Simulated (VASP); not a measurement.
Output of a VASP run:

OSZICAR:
```
...
DAV:   4    -0.195651014669E+02    0.37228E-04   -0.57663E-04  1056   0.138E-01    0.218E-02
DAV:   5    -0.195650965361E+02    0.49308E-05   -0.56982E-05  1064   0.461E-02    0.125E-02
DAV:   6    -0.195650964653E+02    0.70797E-07   -0.11973E-05  1048   0.195E-02    0.764E-03
DAV:   7    -0.195650967990E+02   -0.33369E-06   -0.15709E-06  1080   0.778E-03    0.145E-03
DAV:   8    -0.195650967954E+02    0.35898E-08   -0.42842E-08   536   0.160E-03
   2 F= -.20456310E+02 E0= -.20456310E+02  d E =-.239320E-01
       N       E                     dE             d eps       ncg     rms          rms(c)
DAV:   1    -0.195711028891E+02   -0.60061E-02   -0.23245E+00   896   0.769E+00    0.844E-01
DAV:   2    -0.195773179541E+02   -0.62151E-02   -0.95668E-02  1000   0.157E+00    0.324E-01
DAV:   3    -0.195770365784E+02    0.28138E-03   -0.16621E-03  1304   0.250E-01    0.212E-01
DAV:   4    -0.195769692240E+02    0.67354E-04   -0.96739E-04  1008   0.179E-01    0.282E-02
DAV:   5    -0.195769608774E+02    0.83466E-05   -0.94367E-05  1056   0.597E-02    0.161E-02
DAV:   6    -0.195769603611E+02    0.51624E-06   -0.19477E-05  1080   0.249E-02    0.967E-03
DAV:   7    -0.195769607336E+02   -0.37251E-06   -0.25315E-06  1088   0.978E-03    0.191E-03
DAV:   8    -0.195769607331E+02    0.50159E-09   -0.85513E-08   568   0.209E-03
   3 F= -.20467875E+02 E0= -.20467875E+02  d E =-.354973E-01
       N       E                     dE             d eps       ncg     rms          rms(c)
DAV:   1    -0.196036740852E+02   -0.26713E-01   -0.12996E+00   896   0.876E+00    0.794E-01
DAV:   2    -0.195866545692E+02    0.17020E-01   -0.80390E-02  1040   0.175E+00    0.386E-01
DAV:   3    -0.195838222112E+02    0.28324E-02   -0.59987E-03  1192   0.526E-01    0.168E-01
DAV:   4    -0.195832226393E+02    0.59957E-03   -0.18739E-03  1232   0.307E-01    0.512E-02
DAV:   5    -0.195832367830E+02   -0.14144E-04   -0.28756E-04  1152   0.977E-02    0.239E-02
DAV:   6    -0.195832327747E+02    0.40083E-05   -0.32904E-05  1120   0.321E-02    0.122E-02
DAV:   7    -0.195832346159E+02   -0.18411E-05   -0.10782E-05  1168   0.192E-02    0.285E-03
DAV:   8    -0.195832350160E+02   -0.40015E-06   -0.62762E-07  1024   0.571E-03    0.149E-03
DAV:   9    -0.195832351841E+02   -0.16812E-06   -0.22596E-07   952   0.287E-03    0.269E-04
DAV:  10    -0.195832351987E+02   -0.14618E-07   -0.12551E-08   488   0.772E-04
   4 F= -.20473903E+02 E0= -.20473903E+02  d E =-.602779E-02
       N       E                     dE             d eps       ncg     rms          rms(c)
DAV:   1    -0.196050542560E+02   -0.21819E-01   -0.12308E+00   896   0.852E+00    0.774E-01
DAV:   2    -0.195886864785E+02    0.16368E-01   -0.77890E-02  1048   0.172E+00    0.376E-01
DAV:   3    -0.195859990942E+02    0.26874E-02   -0.56321E-03  1176   0.511E-01    0.165E-01
DAV:   4    -0.195854071995E+02    0.59189E-03   -0.18306E-03  1248   0.302E-01    0.506E-02
DAV:   5    -0.195854210586E+02   -0.13859E-04   -0.27800E-04  1128   0.967E-02    0.235E-02
DAV:   6    -0.195854171287E+02    0.39299E-05   -0.32090E-05  1120   0.318E-02    0.120E-02
DAV:   7    -0.195854190504E+02   -0.19216E-05   -0.10286E-05  1120   0.188E-02    0.279E-03
DAV:   8    -0.195854194677E+02   -0.41734E-06   -0.62747E-07  1080   0.568E-03    0.146E-03
DAV:   9    -0.195854196298E+02   -0.16212E-06   -0.21083E-07   880   0.279E-03    0.281E-04
DAV:  10    -0.195854196476E+02   -0.17762E-07   -0.13510E-08   480   0.806E-04
   5 F= -.20475832E+02 E0= -.20475832E+02  d E =-.795641E-02
```

OUTCAR:
```
------------------------ aborting loop because EDIFF is reached ----------------------------------------
  Edisp (eV):   -0.89041
  FORCE on cell =-STRESS in cart. coord.  units (eV):
  Direction    XX          YY          ZZ          XY          YZ          ZX
  --------------------------------------------------------------------------------------
  Total      -0.61755    -0.61755    -0.62296     0.00000     0.00000     0.00000
  in kB     -12.40547   -12.40547   -12.51410     0.00000     0.00000     0.00000
  external pressure =      -12.44 kB  Pullay stress =        0.00 kB
  volume of cell :       79.76
      direct lattice vectors                 reciprocal lattice vectors
     1.894534122 -3.281429521 -0.000000000     0.263917126 -0.152372616  0.000000000
     1.894534122  3.281429521  0.000000000     0.263917126  0.152372616 -0.000000000
     0.000000000  0.000000000  6.414647060    -0.000000000 -0.000000000  0.155893222
  FREE ENERGIE OF THE ION-ELECTRON SYSTEM (eV)
  ---------------------------------------------------
  free  energy   TOTEN  =       -20.4758317381 eV

  energy  without entropy=      -20.4758317376  energy(sigma->0) =      -20.47583174

 reached required accuracy - stopping structural energy minimisation
```
(Selected blocks of OUTCAR.)

**POSCAR**
```
ZrSe2
1
    1.9173051502    -3.3208701642     0.0000000000
    1.9173051502     3.3208701642     0.0000000000
    0.0000000000     0.0000000000     6.2631836061
Zr Se
1 2
Direct
  0.0000000000   0.0000000000   0.0000000000
  0.3333330000   0.6666670000   0.2588879035
  0.6666670000   0.3333330000   0.7411120965
```

Q: Reconstruct the remaining input files.

A: Several could match; the one computed here: the input of the run itself, PBE GGA with D4 dispersion, plane waves, VASP's PBE PAW potentials (set 64).

KPOINTS:
```
Automatic mesh
0
Gamma
7 7 4
0 0 0
```

### INCAR
```
! general
SYSTEM  = ZrSe2
PREC    = Accurate
ENCUT   = 520
LREAL   = .FALSE.
LASPH   = .TRUE.

! electronic loop
EDIFF   = 1E-7
NELM    = 100
ALGO    = Normal
LMAXMIX = 4

! smearing
ISMEAR  = 0
SIGMA   = 0.05

! functional
GGA     = PE
IVDW    = 13

! ions
IBRION  = 2
NSW     = 30
ISIF    = 4
EDIFFG  = -0.01

! output
LWAVE   = .FALSE.
LCHARG  = .FALSE.
```

POTCAR, in this order: Zr_sv Se (PBE.64 set). Program: vasp_std.

The compound is ZrSe2 in the 1T layered structure. This cell is one point of a volume scan, at 1.06 of the reference volume. Symmetry was kept, so distortions that lower it aren't found.
